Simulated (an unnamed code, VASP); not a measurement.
## Cross-check of GaAs (honeycomb GaAs, 1 layer) between VASP and the unnamed code

Wanted: the spread between two codes on one cell, functional and k mesh. The structure shown is the end of the unnamed-code relaxation below. Other levels of theory on this material are compared in a session of their own.

Program: the unnamed code. Level of theory: plane waves, with VASP 6.6.1 beside it; PBE. Results are calculated unless marked as measured.

### Step 1. The structure

The cell holds 2 atoms: 1 As and 1 Ga. Its edges and angles: a = 4.045 Å, b = 4.045 Å, c = 17.580 Å, α = 90.0°, β = 90.0°, γ = 120.0°. Vacuum lies along c.

### Step 2. The unnamed code: relaxation, PBE

The unnamed code runs on its default PAW (the set named soft_2) files.

This run makes the geometry at which the two programs are then compared.

The input, input.yaml:

```yaml
crystal:
  lattice:
    - [4.05, 0.0, 0.0]
    - [-2.025, 3.5074028853, 0.0]
    - [0.0, 0.0, 17.58]
  atoms:
    - { symbol: As, position: [0.6666666667, 0.3333333333, 0.4835039818] }
    - { symbol: Ga, position: [0.3333333333, 0.6666666667, 0.5164960182] }
kpoints:
  mp_grid: { grid: [6, 6, 1] }
hamiltonian:
  xc: pbe
scf:
  occupations: { method: fermi_dirac, width: 0.05 }
  convergence: { dr2_threshold: 1.0e-08 }
efield:
  axis: 3
  dipole_correction: true
  ramp_position: 0.97
  ramp_width: 0.04
relax:
  f_tol: 0.01
  cell: { fix: [c, alpha, beta] }
output:
  write_potential: true
  write_density: true
  volumetric_format: npy
```

Launch:

```
> dft run input.yaml --threads 4 --pin off --max-ram 8192MiB --backend cpu --events-out ev --progress --plain --runs-dir out
```

Numbers of over 12 decimals in the logs are rounded to 6 here.

The log of the run:

```text
Warning: relax.cell: scf.convergence.dr2_threshold = 1e-8 eV is looser than the 2e-10 eV advised for a relaxation that steers and ends on the stress (1e-10 eV for each atom of the cell: 2). What an SCF threshold leaves in a stress goes as its square root, and in the free energy as the threshold itself, and one threshold admits the most on a small cell: [figures from the program's tests cut] Set scf.convergence.dr2_threshold to 2e-10 eV or tighter. The threshold is an SCF's pass mark: one that does not reach it within its budget of iterations ends unconverged, or closes short of it on a stop that the run arms, and scf.convergence.dr2_threshold's page says what that costs each kind of run
Engine: dft, x86_64-unknown-linux-gnu
Pseudopotentials: kind: paw
Pseudopotential: As, paw, valence charge 15, recommended cutoff 420 eV (normal), As.paw
Pseudopotential: Ga, paw, valence charge 13, recommended cutoff 420 eV (normal), Ga.paw
Functional definition: PBE
  parameter kappa = 0.804
  parameter beta = 0.066725
  exchange = pbe_x(kappa = kappa, mu = beta*pi^2/3)
  correlation = pbe_c(beta = beta)
Crystal: 2 atoms, lattice volume = 249.724 Å³
Basis set: ecut = 420 eV, 4907 PW (Γ), exchange–correlation on 60×60×240 points (8 copies of the dense FFT grid, shifted against one another)
Bands: 18, of which v1, the nominal top of the filled ones, is band 14 counted from 1 (13 counted from 0)
Symmetry: 6 space group operations
Space group: P3m1 (ITA 156), of the structure as read, at distance tolerance 6.3e-5 Å
k-points: 7 of 36 (time reversal used)
Non-local potential: As, projectors of the file, l = 0: 2, l = 1: 2, l = 2: 3, l = 3: 1
Non-local potential: Ga, projectors of the file, l = 0: 2, l = 1: 2, l = 2: 3, l = 3: 1
PAW form: soft (Blöchl's): semilocal exchange-correlation on the pseudo side does not see the compensation charge
PAW one-centre angular grid: As, 590 points (default); XC on 64 Gauss nodes
PAW one-centre angular grid: Ga, 590 points (default); XC on 64 Gauss nodes
Initial density: superposition of atomic densities (neutral atoms: chi_scale 0, normalization atom), corrected by the library's trained network
Initial wavefunctions: pseudopotential atomic-orbital guess
Functional: x = pbe(κ = 0.804, μ = 0.219515), c = pbe(β = 0.066725)
SCF iter   1: F=—  HF=-8639.036608 eV  |F-HF|=—  |Δ(HF+E_count)|=         —  Δρ=1.38e-3  dr2=6.73e-3  ethr=1.77e-3  p=0.039 e·Å  D=2.80e-2 V/Å  ΔV_dip=-0.49 eV  dr2_dipole=1.05e-4  V_vac-E_F(+/−)=4.26/4.75 eV  ⟨swp⟩=6.7  Hψ=662  notcnv=0
efield: sawtooth ramp at fractional position 0.9700 (set: `efield.ramp_position`, or a place that a band, a saddle search or an elastic batch's reference lends), width 0.0400; the density the first Hamiltonian is built on has a dipole p = 0.039 e·Å; the dipole correction subtracts the counter field D = 2.80e-2 V/Å, which shifts the + side's vacuum level by -0.49 eV against the − side's; the planar-averaged density in the ramp window peaks in size at 3.8e-5 e/Å³
preconditioner: auto → Resta (q_TF=auto, 1.895 Å⁻¹)  ε∞=1.5  [insulator: Δε(μ)=1.070 eV  Ē_g=14.297 eV  σ=0.050 eV  W_gap=1.00  n_scr=28 (ndim 8)  ℏωp=10.0 eV  f_vac=0.743  D(μ)=0.00/eV (n_scr^D=0)  ε∞_Penn≈1.5  vacuum switching on, ρ_ref=1.5e-2 e/Å³]
SCF iter   2: F=—  HF=-8639.036711 eV  |F-HF|=—  |Δ(HF+E_count)|=   1.03e-4  Δρ=6.22e-4  dr2=1.28e-3  ethr=2.40e-5  p=0.049 e·Å  D=3.52e-2 V/Å  ΔV_dip=-0.62 eV  dr2_dipole=8.78e-5  V_vac-E_F(+/−)=4.26/4.88 eV  ⟨swp⟩=2.3  Hψ=240  notcnv=0
SCF iter   3: F=—  HF=-8639.038037 eV  |F-HF|=—  |Δ(HF+E_count)|=   1.33e-3  Δρ=3.25e-4  dr2=1.05e-3  ethr=4.59e-6  p=0.062 e·Å  D=4.47e-2 V/Å  ΔV_dip=-0.79 eV  dr2_dipole=1.49e-4  V_vac-E_F(+/−)=4.21/5.00 eV  ⟨swp⟩=2.9  Hψ=224  notcnv=0
SCF iter   4: F=—  HF=-8639.037827 eV  |F-HF|=—  |Δ(HF+E_count)|=   2.10e-4  Δρ=1.13e-4  dr2=2.94e-5  ethr=3.76e-6  p=0.058 e·Å  D=4.21e-2 V/Å  ΔV_dip=-0.74 eV  dr2_dipole=1.40e-6  V_vac-E_F(+/−)=4.24/4.98 eV  ⟨swp⟩=3.0  Hψ=204  notcnv=0
SCF iter   5: F=—  HF=-8639.037891 eV  |F-HF|=—  |Δ(HF+E_count)|=   6.37e-5  Δρ=4.80e-5  dr2=7.42e-6  ethr=1.05e-7  p=0.059 e·Å  D=4.28e-2 V/Å  ΔV_dip=-0.75 eV  dr2_dipole=6.64e-7  V_vac-E_F(+/−)=4.24/4.99 eV  ⟨swp⟩=2.1  Hψ=205  notcnv=0
SCF iter   6: F=—  HF=-8639.037905 eV  |F-HF|=—  |Δ(HF+E_count)|=   1.43e-5  Δρ=1.00e-5  dr2=3.83e-7  ethr=2.65e-8  p=0.059 e·Å  D=4.27e-2 V/Å  ΔV_dip=-0.75 eV  dr2_dipole=4.65e-9  V_vac-E_F(+/−)=4.24/4.99 eV  ⟨swp⟩=2.4  Hψ=220  notcnv=0
SCF iter   7: F=—  HF=-8639.037906 eV  |F-HF|=—  |Δ(HF+E_count)|=   4.04e-7  Δρ=3.10e-6  dr2=1.97e-8  ethr=1.37e-9  p=0.059 e·Å  D=4.27e-2 V/Å  ΔV_dip=-0.75 eV  dr2_dipole=6.58e-10  V_vac-E_F(+/−)=4.24/4.99 eV  ⟨swp⟩=2.0  Hψ=217  notcnv=0
SCF iter   8: F=-8639.037906 eV  HF=-8639.037906 eV  |F-HF|=2.14e-8  |Δ(HF+E_count)|=   2.40e-7  Δρ=7.36e-7  dr2=2.14e-9  ethr=3.57e-11  p=0.059 e·Å  D=4.26e-2 V/Å  ΔV_dip=-0.75 eV  dr2_dipole=2.99e-11  V_vac-E_F(+/−)=4.24/4.99 eV  ⟨swp⟩=8.4  Hψ=734  notcnv=0
SCF 1 converged in 8 iterations: F = -8639.037906 eV  dr2 = 2.14e-9
  greatest PAW one-centre occupation: 0.999 electrons in one spin orbital (limit 2), on the As atom at site 0 (counted from 0), in its partial waves of l = 2
relax step   1: F+E_penalty+E_count = -8639.03790592 eV  Δ(F+E_penalty+E_count) = +0.000e0 eV  max|allowed force component| = 3.810e-3 eV/Å  Δτ_max = 0.0000 Å  P = -0.045 GPa  Ω = 249.724 Å³  fix = [c, alpha, beta]  reactions: c -0.001 GPa  (8 SCF iters, accepted)
[...]
relax step   2: F+E_penalty+E_count = -8639.03807245 eV  Δ(F+E_penalty+E_count) = -1.665e-4 eV  max|allowed force component| = 5.513e-3 eV/Å  Δτ_max = 0.0014 Å  P = -0.017 GPa  Ω = 249.162 Å³  energy of the carried Pulay correction = +2.010e-5 eV  fix = [c, alpha, beta]  reactions: c -0.002 GPa  (5 SCF iters, accepted)
[...]
relax step   3: F+E_penalty+E_count = -8639.03804968 eV  Δ(F+E_penalty+E_count) = +2.277e-5 eV  max|allowed force component| = 5.502e-3 eV/Å  Δτ_max = 0.0000 Å  P = -0.017 GPa  Ω = 249.162 Å³  fix = [c, alpha, beta]  reactions: c -0.002 GPa  stress off target by 2.48e-2 GPa on what of the cell is left free  SCF on the basis re-selected at this cell (its energy is not comparable with the rows above)  (3 SCF iters)
basis re-selected at this cell: Δ(F+E_penalty+E_count) = +2.277e-5 eV, ΔP = +0.000 GPa vs the last step (what re-selecting the basis moved, of the pressure what is left beyond the Pulay correction that the steps carried, after the strain that the cell walked since its last selection, with what the two solves' SCF thresholds leave and, on support functions, any second-order correction that the steps lacked; it is no m [...]
SCF converged after 3 iterations
Free energy (F): -8639.038050 eV
Harris-Foulkes:  -8639.038050 eV  (|F-HF|=1.78e-10)
Internal energy: -8639.038048 eV  (E = F + TS)
E sigma→0 (E₀):  -8639.038049 eV
Entropy (-TS):   -0.000001 eV (-0.001 meV/atom)
Fermi energy:    -2.283574 eV
Dipole field:    D = 0.042919 V/Å  (p = 0.059097 e·Å, saw-weighted, corrected)
Work function:   Φ+ = 4.2245 eV   Φ− = 4.9791 eV
Levels:          The Fermi level and band energies are counted from a zero that moves with the ramp; work functions are not
--- Per-component energies (eV) ---
  E_band       = -603.106207
  E_kinetic    = 216.813315
  E_local      = -15357.068281  (includes V_loc(G=0)·N_el)
  E_nonlocal   = -246.891849
  E_hartree    = 7548.305448
  E_xc         = -147.067417
  E_vxc        = -135.368609  (∫ρ·V_xc dr)
  E_paw        = -3822.734497  (= ΣΔE_a)
  E_vpaw       = -177.017429  (= ΣTr[D̂ρ^β])
  E_aug_tail   = -0.000122  (compensation charges beyond the density's cutoff)
  E_efield     = 0.001268  (sawtooth field / dipole correction)
  E_vefield    = -0.183714  (∫n·V_field dr)
  E_ewald      = 3169.604088
  E_smearing   = -0.000001  (= −TS)
  E_closure    = -0.000000  (closes the sum)
  Σ components = -8639.038050   (vs F -8639.038050, Δ=0.00e0)
--- Forces (eV/Å), atoms counted from 1 ---
  atom   1  As     0.00000000     0.00000000     0.00549767
  atom   2  Ga     0.00000000    -0.00000000    -0.00550698
  max |Σ_I F_I| component: 9.32e-6 eV/Å
--- Stress (GPa, compression-positive) ---
       -0.024760      -0.000000      -0.000000
        0.000000      -0.024760      -0.000000
       -0.000000      -0.000000      -0.002068
  P = ⅓ Tr σ = -0.0172 GPa (-0.172 kbar)
--- Band table (eV; the first three rows and the last of 7) ---
  k-point 0: bands = [... 10 lower, -13.9434, -5.3370, -2.9801, -2.9801, -1.7461, 0.5399, 2.1583, 2.1583]
  k-point 1: bands = [... 10 lower, -13.6905, -5.7978, -4.3417, -3.4317, -0.3652, 0.7434, 2.0940, 2.5000]
  k-point 2: bands = [... 10 lower, -13.0310, -7.7231, -4.1024, -3.9225, -0.6094, 0.3334, 2.5820, 3.4854]
  k-point 6: bands = [... 10 lower, -12.2846, -8.7667, -5.9769, -2.8601, -1.0432, 2.5856, 3.6136, 4.2793]
--- Relaxed structure (2 steps of the walk, 2 accepted, 1 SCFs on fresh bases) ---
  F+E_penalty+E_count = -8639.03804968 eV   max|allowed force component| = 5.502e-3 eV/Å   (the final SCF, on the basis selected at the relaxed cell)
  cell:  # Å, volume = 249.1618 Å³
    - [4.045442, 0.0, 0]
    - [-2.022721, 3.503456, 0]
    - [0, 0, 17.58]
  atoms:
    - { symbol: As, position: [0.666667, 0.333333, 0.483424] }
    - { symbol: Ga, position: [0.333333, 0.666667, 0.516576] }
```

Wall time 3.7 s (4 threads of Intel Xeon Platinum 8259CL at 2.50GHz (Skylake/Cascade Lake), shared host); peak memory 0.55 GiB.

### Step 3. VASP: single point, PBE

The same cell, functional, mesh and smearing now go to VASP, with its own data sets.

Lines of VASP's logs that name or quote its potential files are left out.

The input, INCAR:

```
SYSTEM = GaAs
PREC = Accurate
ENCUT = 500
EDIFF = 1E-06
NELM = 120
ISMEAR = -1
SIGMA = 0.05
LREAL = .FALSE.
ALGO = Normal
GGA = PE
NBANDS = 15
LORBIT = 11
LWAVE = .FALSE.
LCHARG = .FALSE.
ISIF = 2
LDIPOL = .TRUE.
IDIPOL = 3
DIPOL = 0.5 0.5 0.5
LVHAR = .TRUE.
LASPH = .TRUE.
GGA_COMPAT = .FALSE.
EFERMI = MIDGAP
NELMDL = -8
KPAR = 2
```

The input, POSCAR:

```
GaAs
1.0
    4.0454421967      0.0000000000      0.0000000000
   -2.0227210983      3.5034557119      0.0000000000
    0.0000000000      0.0000000000     17.5800000000
As Ga
1 1
Direct
    0.6666666667      0.3333333333      0.4834242685
    0.3333333333      0.6666666667      0.5165757315
```

The input, KPOINTS:

```
Automatic mesh
0
Gamma
6 6 1
0 0 0
```

PAW data sets: As and Ga_d (PBE family, release 64).

Launch:

```
> mpirun -np 2 vasp_std
```

The log of the run:

```text
[banner, memory and clock lines left out]
running    2 mpi-ranks, on    1 nodes
 distrk:  each k-point on    1 cores,    2 groups
 distr:  one band on    1 cores,    1 groups

 POSCAR found type information on POSCAR AsGa
 POSCAR found :  2 types and       2 ions
 LDA part: xc-table for (Slater+PW92), standard interpolation
 POSCAR, INCAR and KPOINTS ok, starting setup
 FFT: planning ... GRIDC
 FFT: planning ... GRID_SOFT
 FFT: planning ... GRID
 WAVECAR not read
 entering main loop
       N       E                     dE             d eps       ncg     rms          rms(c)
DAV:   1     0.797936401817E+02    0.79794E+02   -0.75886E+03   234   0.929E+02
DAV:   2    -0.369754239932E-01   -0.79831E+02   -0.77062E+02   259   0.183E+02
DAV:   3    -0.744628387554E+01   -0.74093E+01   -0.73647E+01   259   0.571E+01
DAV:   4    -0.777406896070E+01   -0.32779E+00   -0.32767E+00   315   0.127E+01
DAV:   5    -0.777582252613E+01   -0.17536E-02   -0.17527E-02   266   0.889E-01
DAV:   6    -0.777587466193E+01   -0.52136E-04   -0.52135E-04   329   0.195E-01
DAV:   7    -0.777587500253E+01   -0.34061E-06   -0.34009E-06   251   0.132E-02
DAV:   8    -0.777587501340E+01   -0.10861E-07   -0.10911E-07   210   0.320E-03    0.302E+00
DAV:   9    -0.749854745377E+01    0.27733E+00   -0.60923E-01   314   0.954E+00    0.175E+00
DAV:  10    -0.746193458574E+01    0.36613E-01   -0.15377E-01   287   0.262E+00    0.609E-01
DAV:  11    -0.745479563405E+01    0.71390E-02   -0.21999E-02   287   0.165E+00    0.194E-01
DAV:  12    -0.745234188588E+01    0.24537E-02   -0.48247E-03   280   0.676E-01    0.105E-01
DAV:  13    -0.745206416145E+01    0.27772E-03   -0.52917E-04   273   0.228E-01    0.549E-02
DAV:  14    -0.745152951504E+01    0.53465E-03   -0.10101E-03   266   0.212E-01    0.332E-02
DAV:  15    -0.745181601948E+01   -0.28650E-03   -0.18463E-04   238   0.106E-01    0.161E-02
DAV:  16    -0.745223116616E+01   -0.41515E-03   -0.10829E-04   245   0.518E-02    0.983E-03
DAV:  17    -0.745232320156E+01   -0.92035E-04   -0.20319E-05   245   0.225E-02    0.443E-03
DAV:  18    -0.745235977922E+01   -0.36578E-04   -0.18741E-05   237   0.142E-02    0.557E-03
DAV:  19    -0.745244979539E+01   -0.90016E-04   -0.85698E-06   222   0.130E-02    0.199E-03
DAV:  20    -0.745249594219E+01   -0.46147E-04   -0.42066E-06   212   0.841E-03    0.164E-03
DAV:  21    -0.745252933286E+01   -0.33391E-04   -0.27991E-06   212   0.640E-03    0.760E-04
DAV:  22    -0.745253309076E+01   -0.37579E-05   -0.10565E-07   189   0.208E-03    0.395E-04
DAV:  23    -0.745253827517E+01   -0.51844E-05   -0.34202E-07   197   0.158E-03    0.137E-04
DAV:  24    -0.745253892750E+01   -0.65233E-06   -0.15172E-08   217   0.958E-04
   1 F= -.74525389E+01 E0= -.74525381E+01  d E =-.162285E-05
```

From OUTCAR (step 3):

```text
ion  position               nearest neighbor table
   1  0.667  0.333  0.483-   2 2.41   2 2.41   2 2.41
   2  0.333  0.667  0.517-   1 2.41   1 2.41   1 2.41

  LATTYP: Found a hexagonal cell.
 ALAT       =     4.0454421967
 C/A-ratio  =     4.3456312426

 Subroutine GETGRP returns: Found  6 space group operations
 (whereof  6 operations were pure point group operations)

The static configuration has the point symmetry C_3v.

 Found      7 irreducible k-points:

   k-points           NKPTS =      7   k-points in BZ     NKDIM =      7   number of bands    NBANDS=     15

   dimension x,y,z NGX =    30 NGY =   30 NGZ =  128
   dimension x,y,z NGXF=    60 NGYF=   60 NGZF=  256

   ENCUT  =  500.0 eV  36.75 Ry    6.06 a.u.   7.38  7.38 32.05*2*pi/ulx,y,z

   NELECT =      18.0000    total number of electrons

 k-points in reciprocal lattice and weights: Automatic mesh
   0.00000000  0.00000000  0.00000000       0.028
   0.16666667 -0.00000000  0.00000000       0.167
   0.33333333 -0.00000000  0.00000000       0.167
   0.50000000 -0.00000000  0.00000000       0.083
   0.16666667  0.16666667  0.00000000       0.167
   0.33333333  0.16666667  0.00000000       0.333
   0.33333333  0.33333333  0.00000000       0.056

 dipolmoment           0.000000      0.000000     -0.059217 electrons x Angstroem

 average (electrostatic) potential at core
       1 -57.2546       2 -73.5571

 E-fermi :  -3.0516

 k-point     1 :       0.0000    0.0000    0.0000
  band No.  band energies     occupation
    ...
      5     -17.9420      2.00000
      6     -14.7089      2.00000
      7      -6.0985      2.00000
      8      -3.7473      2.00000
      9      -3.7473      2.00000
     10      -2.5200      0.00005
     11      -0.2243      0.00000
     12       1.3834      0.00000
     13       1.3834      0.00000
     14       1.4254      0.00000
    ...

 k-point     2 :       0.1667   -0.0000    0.0000
  band No.  band energies     occupation
    ...
      5     -17.9349      2.00000
      6     -14.4556      2.00000
      7      -6.5617      2.00000
      8      -5.1111      2.00000
      9      -4.1993      2.00000
     10      -1.1355      0.00000
     11      -0.0225      0.00000
     12       1.3275      0.00000
     13       1.7494      0.00000
     14       1.9584      0.00000
    ...

 k-point     3 :       0.3333   -0.0000    0.0000
  band No.  band energies     occupation
    ...
      5     -17.9191      2.00000
      6     -13.7947      2.00000
      7      -8.4934      2.00000
      8      -4.8704      2.00000
      9      -4.6871      2.00000
     10      -1.3799      0.00000
     11      -0.4369      0.00000
     12       1.8185      0.00000
     13       2.7345      0.00000
     14       3.1150      0.00000
    ...

  Total        0.0180712      0.0180712      0.0024097      0.0000000      0.0000000      0.0000000
  in kB        0.1162030      0.1162030      0.0154952      0.0000000      0.0000000      0.0000000
  external PRESSURE =       0.0826337 kB  Pullay stress =       0.0000000 kB

  energy-cutoff  :      500.00
  volume of cell :      249.16
      direct lattice vectors                 reciprocal lattice vectors
     4.045442197  0.000000000  0.000000000     0.247191766  0.142716233  0.000000000
    -2.022721098  3.503455712  0.000000000     0.000000000  0.285432465  0.000000000
     0.000000000  0.000000000 17.580000000     0.000000000  0.000000000  0.056882821

 POSITION                                       TOTAL-FORCE (eV/Angst)
 -----------------------------------------------------------------------------------
      2.02272      1.16782      8.49860        -0.000000      0.000000     -0.008255
     -0.00000      2.33564      9.08140         0.000000     -0.000000      0.008255
 -----------------------------------------------------------------------------------
    total drift:                                0.000000     -0.000001     -0.000836

  FREE ENERGIE OF THE ION-ELECTRON SYSTEM (eV)
  ---------------------------------------------------
  free  energy   TOTEN  =        -7.4525389275 eV

  energy  without entropy=       -7.4525373047  energy(sigma->0) =       -7.45253812

 vacuum level on the upper side and lower side of the slab         1.177         1.932

 total charge
# of ion       s       p       d       tot
------------------------------------------
    1        1.233   1.531   0.024   2.788
    2        0.933   0.706   9.974  11.614
--------------------------------------------------
tot          2.166   2.237   9.999  14.402

[... 3 further parts left out ...]
```

### Step 4. Differences

Known differences besides the potentials themselves: the data sets hold 28 valence electrons in the unnamed code (on its default PAW (the set named soft_2) files) and 18 in VASP; the cutoff is 420 eV in the unnamed code and 500 eV in VASP; the unnamed code's pressure holds a Pulay correction, VASP's none. Total energies have different zeros and are not compared.

The two programs side by side:

| quantity | unnamed code | VASP | difference |
| --- | --- | --- | --- |
| pressure (GPa) | -0.02 | 0.01 | -0.03 |
| gap on the k mesh (eV) | 1.114 | 1.102 | +0.012 |

The largest component of a force difference here is 14 meV/Å. A gap on the mesh is an upper bound, since the band edges may lie between its points. Where the cell holds vacuum, a pressure given here is an average over it and none of the material.

### Step 5. What came out

- difference in gap on the k mesh (single point, PBE): 0.012 eV
- r.m.s. force difference (single point, PBE): 7.9 meV/Å

The r.m.s. force difference is 7.9 meV/Å (single point, PBE), within the 12 meV/Å picked in this series as the mark of a large difference. The data sets hold unlike numbers of valence electrons (28 in the unnamed code and 18 in VASP), so part of the differences may come from the potentials. 4 further pairs of this series are not shown here. Such differences can come from data sets, numerical settings and the points named under the comparisons, not from the functional's error against experiment.

[Lines on the potential files, build, host, timing and source positions are cut from VASP's logs without a mark.]

[Logs are printed without paths, hosts, clocks, repeated set-up lines and the standing remarks that a program may print on its own settings, such as how far it seeks lower states.]

[Hosts, paths, dates, database ids (printed as entryN), source tags and the programs' standing remarks are cut or masked in the printed files.]

[VASP runs that did not converge can be left out without a line of their own.]
